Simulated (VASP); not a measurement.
Set up this calculation in VASP 6.6.1, as the native input.

```yaml
Task: single point
Functional: PBE
Potentials_or_basis: VASP PAW PBE potentials, release 64 (Cd, Hg, O)
Cutoff: 520 eV
k_mesh: 6 × 6 × 2
Occupations: gaussian, width 0.2 eV
Spin: no spin polarisation
Dipole_correction: no
Further_INCAR_settings: ALGO = Normal; EDIFF = 1e-06; NBANDS = 66
```

The structure of Cd5HgO6 lies in POSCAR:

```
Cd5HgO6
1.0
    3.4091095928      0.0053077558     -0.3182051599
   -1.6989999753      2.9556231879      0.3184243624
   -1.5582815705      0.8966323091     17.5307057708
Cd Hg O
5 1 6
Direct
    0.4723610268      0.5274922043      0.6850131815
    0.5277394218      0.4725606563      0.3149672504
    0.7641932782      0.2360556758      0.1575620237
    0.0000026676      0.0000418907     -0.0000381682
    0.2359474911      0.7639830057      0.8424938543
   -0.0004854800     -0.0001644718      0.4999860588
    0.0965287980      0.9032250708      0.6154650240
    0.9035988885      0.0967143269      0.3845270051
    0.1455344601     -0.1451624360      0.2358412168
    0.3822176421      0.6179401541      0.0786457318
    0.6177921871      0.3820367097      0.9213481389
   -0.1454303812      0.1452772133      0.7641886831
```

These files were run (other wordings do the same):

INCAR

```
SYSTEM = Cd5HgO6
PREC = Accurate
ENCUT = 520
EDIFF = 1E-6
ISMEAR = 0
SIGMA = 0.2
LREAL = .False.
LASPH = .True.
NELM = 100
ALGO = Normal
ISIF = 2
LWAVE = .False.
LCHARG = .True.
GGA = PE
LELF = .True.
LVHAR = .True.
NBANDS = 66
```

KPOINTS

```
Automatic mesh
0
Gamma
  6 6 2
  0 0 0
```

Potentials or basis: VASP PAW PBE potentials, release 64 (Cd, Hg, O).

Launch:

```bash
$ cat potpaw_PBE.64/Cd/POTCAR potpaw_PBE.64/Hg/POTCAR potpaw_PBE.64/O/POTCAR > POTCAR
$ mpirun -np 1 vasp_std > vasp.out
```

It gave:

```json
{"Pressure": "1.3 GPa", "Largest force": "0.265 eV/Å", "Band gap on the k mesh": "zero (bands 54 and 55 overlap by 0.01 eV)"}
```

Caveat: semilocal functionals underestimate gaps, and a narrow one can read as zero; spin-orbit coupling is left out, which moves the levels of the heavy elements.

Run time: 7.8 min on 1 thread of AMD EPYC 9R45 96-Core Processor (Zen 5), on a shared host, peak memory 0.51 GiB.
